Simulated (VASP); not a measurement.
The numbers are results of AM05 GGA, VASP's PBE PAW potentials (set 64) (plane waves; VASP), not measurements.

The input files of a VASP run:

POSCAR:
```
Cr
2.8089150
  1.0000001182   0.0000000000   0.0000000000
  0.0000000000   1.0000001182   0.0000000000
  0.0000000000   0.0000000000   1.0000001182
Cr
2
direct
  0.0000000000   0.0000000000   0.0000000000
  0.5000000000   0.5000000000   0.5000000000
```

INCAR:
```
SYSTEM = Cr
PREC = Accurate
ENCUT = 520
EDIFF = 1E-7
NELM = 100
ALGO = Normal
LREAL = .FALSE.
LASPH = .TRUE.
ISMEAR = 0
SIGMA = 0.05
GGA = AM
LMAXMIX = 4
LWAVE = .FALSE.
LCHARG = .FALSE.
LORBIT = 11
ICHARG = 11
```

**KPOINTS**
```
k-points along high-symmetry lines
15
Line-mode
Reciprocal
  0.000000   0.000000   0.000000 ! GAMMA
  0.000000   0.500000   0.000000 ! X

  0.000000   0.500000   0.000000 ! X
  0.500000   0.500000   0.000000 ! M

  0.500000   0.500000   0.000000 ! M
  0.000000   0.000000   0.000000 ! GAMMA

  0.000000   0.000000   0.000000 ! GAMMA
  0.500000   0.500000   0.500000 ! R

  0.500000   0.500000   0.500000 ! R
  0.000000   0.500000   0.000000 ! X

  0.500000   0.500000   0.500000 ! R
  0.500000   0.500000   0.000000 ! M
```

POTCAR, in this order: Cr_pv (PBE.64 set). Program: vasp_std. Read from the step before: CHGCAR.

What VASP printed:

OUTCAR:
```
 ion  position               nearest neighbor table
   1  0.000  0.000  0.000-   2 2.43   2 2.43   2 2.43   2 2.43   2 2.43   2 2.43   2 2.43   2 2.43
  LATTYP: Found a simple cubic cell.
 ALAT       =     2.8089153320
 Subroutine PRICEL returns following result:
  LATTYP: Found a body centered cubic cell.
 ALAT       =     2.8089153320
 Subroutine GETGRP returns: Found 48 space group operations
The static configuration has the point symmetry O_h .
The dynamic configuration has the point symmetry O_h .
 Subroutine INISYM returns: Found 48 space group operations
   k-points           NKPTS =     90   k-points in BZ     NKDIM =     90   number of bands    NBANDS=     16
   number of dos      NEDOS =    301   number of ions     NIONS =      2
   total plane-waves  NPLWV =  13824
   dimension x,y,z NGX =    24 NGY =   24 NGZ =   24
   dimension x,y,z NGXF=    48 NGYF=   48 NGZF=   48
   ions per type =               2
   PREC   = accura    normal or accurate (medium, high low for compatibility)
   ISTART =      0    job   : 0-new  1-cont  2-samecut
   ICHARG =     11    charge: 1-file 2-atom 10-const
   ISPIN  =      1    spin polarized calculation?
   LNONCOLLINEAR =      F non collinear calculations
   LSORBIT =      F    spin-orbit coupling
   INIWAV =      1    electr: 0-lowe 1-rand  2-diag
   ENCUT  =  520.0 eV  38.22 Ry    6.18 a.u.   5.22  5.22  5.22*2*pi/ulx,y,z
   NELM   =    100;   NELMIN=  2; NELMDL= -5     # of ELM steps
   EDIFF  = 0.1E-06   stopping-criterion for ELM
   LREAL  =      F    real-space projection
   NLSPLINE    = F    spline interpolate recip. space projectors
   LMAXMIX     =    4 max onsite mixed and CHGCAR
   VOSKOWN=      0    Vosko Wilk Nusair interpolation
   EDIFFG = 0.1E-05   stopping-criterion for IOM
   NSW    =      0    number of steps for IOM
   NBLOCK =      1;   KBLOCK =      1    inner block; outer block
   IBRION =     -1    ionic relax: 0-MD 1-quasi-New 2-CG
   NFREE  =      0    steps in history (QN), initial steepest desc. (CG)
   ISIF   =      2    stress and relaxation
   ISYM   =      2    0-nonsym 1-usesym 2-fastsym
   TEIN   =    0.0    initial temperature
   TEBEG  =    0.0;   TEEND  =   0.0 temperature during run
...
```

**OSZICAR**
```
       N       E                     dE             d eps       ncg     rms          rms(c)
DAV:   1     0.226400636869E+03    0.22640E+03   -0.14622E+04  2880   0.188E+03
DAV:   2    -0.126765764505E+02   -0.23908E+03   -0.23706E+03  3144   0.498E+02
DAV:   3    -0.201101293638E+02   -0.74336E+01   -0.73308E+01  3672   0.986E+01
DAV:   4    -0.202377843759E+02   -0.12766E+00   -0.12728E+00  3744   0.120E+01
DAV:   5    -0.202411089085E+02   -0.33245E-02   -0.33171E-02  3864   0.136E+00
DAV:   6    -0.202411870491E+02   -0.78141E-04   -0.78141E-04  3728   0.164E-01
DAV:   7    -0.202411879701E+02   -0.92099E-06   -0.92242E-06  3496   0.160E-02
DAV:   8    -0.202411879906E+02   -0.20570E-07   -0.19014E-07  2200   0.199E-03
   1 F= -.20241188E+02 E0= -.20240086E+02  d E =-.220349E-02
```

**OUTCAR**
```
 val. band max:       11.4215160774   @ k =   0.1071   0.5000   0.1071

 cond. band min:      11.4556600286   @ k =   0.2143   0.2143   0.0000



 k-point     1 :       0.0000    0.0000    0.0000
  band No.  band energies     occupation
      1     -31.7740      2.00000
      2     -31.7740      2.00000
      3     -31.7740      2.00000
      4     -31.0529      2.00000
      5     -31.0529      2.00000
      6     -31.0529      2.00000
      7       3.3952      2.00000
      8       6.7938      2.00000
      9       6.7938      2.00000
     10      10.4586      2.00000
     11      10.4586      2.00000
     12      10.4586      2.00000
     13      12.5738      0.00000
     14      12.5738      0.00000
     15      14.0278      0.00000
     16      14.0278      0.00000

 k-point     2 :       0.0000    0.0357    0.0000
  band No.  band energies     occupation
      1     -31.7743      2.00000
      2     -31.7716      2.00000
      3     -31.7716      2.00000
      4     -31.0578      2.00000
      5     -31.0550      2.00000
      6     -31.0550      2.00000
      7       3.4245      2.00000
      8       6.8090      2.00000
      9       6.8117      2.00000
     10      10.4570      2.00000
     11      10.4570      2.00000
     12      10.4686      2.00000
     13      12.5523      0.00000
     14      12.5819      0.00000
     15      13.9872      0.00000
     16      13.9872      0.00000

 k-point     3 :       0.0000    0.0714    0.0000
  band No.  band energies     occupation
      1     -31.7749      2.00000
      2     -31.7645      2.00000
      3     -31.7645      2.00000
      4     -31.0725      2.00000
      5     -31.0613      2.00000
      6     -31.0613      2.00000
      7       3.5122      2.00000
      8       6.8546      2.00000
      9       6.8644      2.00000
     10      10.4527      2.00000
     11      10.4527      2.00000
     12      10.4987      2.00000
     13      12.4884      0.00000
     14      12.6062      0.00000
...
```

The density is held fixed in this step, so its total energy and stress have no physical meaning.

The crystal is bcc Cr in the two-atom cubic cell, run without magnetic order. It was relaxed first, which changed the volume by -7 %. The run is not spin-polarised, so no magnetic state was tried, though real Cr is antiferromagnetic at low temperature. The result is a metal: the printed band maximum and minimum are only the highest filled and lowest empty levels at the sampled k-points, and the space between them is no band gap.
